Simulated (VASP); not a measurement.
Calculation: AM05 GGA, VASP's PBE PAW potentials (set 64) (plane waves; VASP).

VASP input:

**KPOINTS**
```
K-points
0
Gamma
  8 8 8
```

POSCAR:
```
Mg2Ge
1
   -0.0000000000     3.1773927882     3.1773927882
    3.1773927882     0.0000000000     3.1773927882
    3.1773927882     3.1773927882    -0.0000000000
Mg Ge
2 1
Direct
  0.2500000000   0.2500000000   0.2500000000
  0.7500000000   0.7500000000   0.7500000000
  1.0000000000   0.0000000000   1.0000000000
```

### INCAR
```
ISIF  =  3   # ions, shape and volume
LMAXMIX  =  4
ENCUT  =  520
ISMEAR  =  1
LREAL  =  .FALSE.   # projection in real space or not
EDIFFG  =  -0.02
LASPH  =  .TRUE.   # aspherical one-centre terms
EDIFF  =  1E-6
LWAVE  =  .FALSE.
NELM  =  100
PREC  =  Accurate
IBRION  =  2
SIGMA  =  0.1
ALGO  =  Normal   # blocked Davidson
SYSTEM  =  Mg2Ge
NSW  =  60
LCHARG  =  .FALSE.
GGA  =  AM   # AM05
```

POTCAR, in this order: Mg Ge_d (PBE.64 set). Program: vasp_std.

The resulting files:

OSZICAR:
```
       N       E                     dE             d eps       ncg     rms          rms(c)
DAV:   1     0.777317412074E+02    0.77732E+02   -0.91618E+03   774   0.233E+03
DAV:   2     0.533143877753E+00   -0.77199E+02   -0.75217E+02   769   0.421E+02
DAV:   3    -0.892374620844E+01   -0.94569E+01   -0.93003E+01   954   0.981E+01
DAV:   4    -0.918390464332E+01   -0.26016E+00   -0.26009E+00   854   0.172E+01
DAV:   5    -0.918966930710E+01   -0.57647E-02   -0.57644E-02  1013   0.276E+00    0.329E+00
DAV:   6    -0.877311983305E+01    0.41655E+00   -0.54982E-01   929   0.389E+00    0.171E+00
DAV:   7    -0.868243241828E+01    0.90687E-01   -0.28380E-01   924   0.384E+00    0.512E-01
DAV:   8    -0.868203669579E+01    0.39572E-03   -0.17054E-02   904   0.222E+00    0.118E-01
DAV:   9    -0.868197732624E+01    0.59370E-04   -0.15108E-03   944   0.724E-01    0.304E-02
DAV:  10    -0.868201395330E+01   -0.36627E-04   -0.13555E-04   799   0.901E-02    0.118E-02
DAV:  11    -0.868202805537E+01   -0.14102E-04   -0.36905E-05   824   0.654E-02    0.501E-03
DAV:  12    -0.868202746568E+01    0.58969E-06   -0.40935E-06   949   0.238E-02
   1 F= -.86820275E+01 E0= -.86821137E+01  d E =-.868203E+01
       N       E                     dE             d eps       ncg     rms          rms(c)
DAV:   1    -0.868719054224E+01   -0.51625E-02   -0.67408E-02   934   0.496E+00    0.390E-01
DAV:   2    -0.868346733074E+01    0.37232E-02   -0.63406E-03   899   0.143E+00    0.197E-01
DAV:   3    -0.868246594768E+01    0.10014E-02   -0.13033E-03   929   0.569E-01    0.596E-02
DAV:   4    -0.868235294899E+01    0.11300E-03   -0.94872E-05   879   0.160E-01    0.213E-02
DAV:   5    -0.868234941580E+01    0.35332E-05   -0.28251E-06   754   0.189E-02    0.735E-03
DAV:   6    -0.868234933398E+01    0.81819E-07   -0.43221E-07   392   0.127E-02
   2 F= -.86823493E+01 E0= -.86824335E+01  d E =-.321868E-03
```

OUTCAR:
```
------------------------ aborting loop because EDIFF is reached ----------------------------------------
  FORCE on cell =-STRESS in cart. coord.  units (eV):
  Direction    XX          YY          ZZ          XY          YZ          ZX
  --------------------------------------------------------------------------------------
  Total        0.0123526      0.0123526      0.0123526     -0.0000000      0.0000000     -0.0000000
  in kB        0.3068152      0.3068152      0.3068152     -0.0000000      0.0000000     -0.0000000
  external PRESSURE =       0.3068152 kB  Pullay stress =       0.0000000 kB
  volume of cell :       64.50
      direct lattice vectors                 reciprocal lattice vectors
    -0.000000000  3.183126758  3.183126758    -0.157078256  0.157078256  0.157078256
     3.183126758  0.000000000  3.183126758     0.157078256 -0.157078256  0.157078256
     3.183126758  3.183126758  0.000000000     0.157078256  0.157078256 -0.157078256
  FREE ENERGIE OF THE ION-ELECTRON SYSTEM (eV)
  ---------------------------------------------------
  free  energy   TOTEN  =        -8.6823493340 eV

  energy  without entropy=       -8.6826017877  energy(sigma->0) =       -8.68243349

 reached required accuracy - stopping structural energy minimisation
```
(Selected blocks of OUTCAR.)

CONTCAR:
```
Mg2Ge
   1.00000000000000
    -0.0000000000000000    3.1831267576406552    3.1831267576406552
     3.1831267576406552    0.0000000000000000    3.1831267576406552
     3.1831267576406552    3.1831267576406552    0.0000000000000000
  Mg              Ge
     2     1
Direct
     0.2500000000000000    0.2500000000000000    0.2500000000000000
     0.7500000000000000    0.7500000000000000    0.7500000000000000
     1.0000000000000000    1.0000000000000000    1.0000000000000000
```

File OUTCAR:
```
 val. band max:        3.5329481225   @ k =   0.0000   0.0000   0.0000

 cond. band min:       3.6045516786   @ k =   0.5000   0.5000   0.0000


 Fermi energy:         3.5537669421

 k-point     1 :       0.0000    0.0000    0.0000
  band No.  band energies     occupation
      1     -20.1953      2.00000
      2     -20.1953      2.00000
      3     -20.1953      2.00000
      4     -20.1770      2.00000
      5     -20.1770      2.00000
      6      -6.2521      2.00000
      7       3.5329      1.34413
      8       3.5329      1.34404
      9       3.5329      1.34404
     10       4.5768     -0.00000
     11       6.3530      0.00000
     12       6.3530      0.00000
     13       6.3530      0.00000

 k-point     2 :       0.1250    0.0000    0.0000
  band No.  band energies     occupation
      1     -20.1953      2.00000
      2     -20.1951      2.00000
      3     -20.1951      2.00000
      4     -20.1769      2.00000
      5     -20.1769      2.00000
      6      -6.1214      2.00000
      7       2.1777      2.00000
      8       3.3743      2.02931
      9       3.3743      2.02931
     10       5.1868     -0.00000
     11       6.6323      0.00000
     12       6.6323      0.00000
     13       6.8496      0.00000

 k-point     3 :       0.2500    0.0000    0.0000
  band No.  band energies     occupation
      1     -20.1952      2.00000
      2     -20.1947      2.00000
      3     -20.1947      2.00000
      4     -20.1769      2.00000
      5     -20.1769      2.00000
      6      -5.7556      2.00000
      7       0.5100      2.00000
      8       3.0851      2.00000
      9       3.0852      2.00000
     10       4.9593     -0.00000
     11       6.7803      0.00000
     12       6.7803      0.00000
     13       8.3252      0.00000

 k-point     4 :       0.3750    0.0000    0.0000
  band No.  band energies     occupation
      1     -20.1951      2.00000
      2     -20.1943      2.00000
      3     -20.1943      2.00000
...
```

The compound is Mg2Ge in the antifluorite structure. This run relaxes it. Symmetry was kept, so distortions that lower it aren't found. The start is the result of an earlier pass.
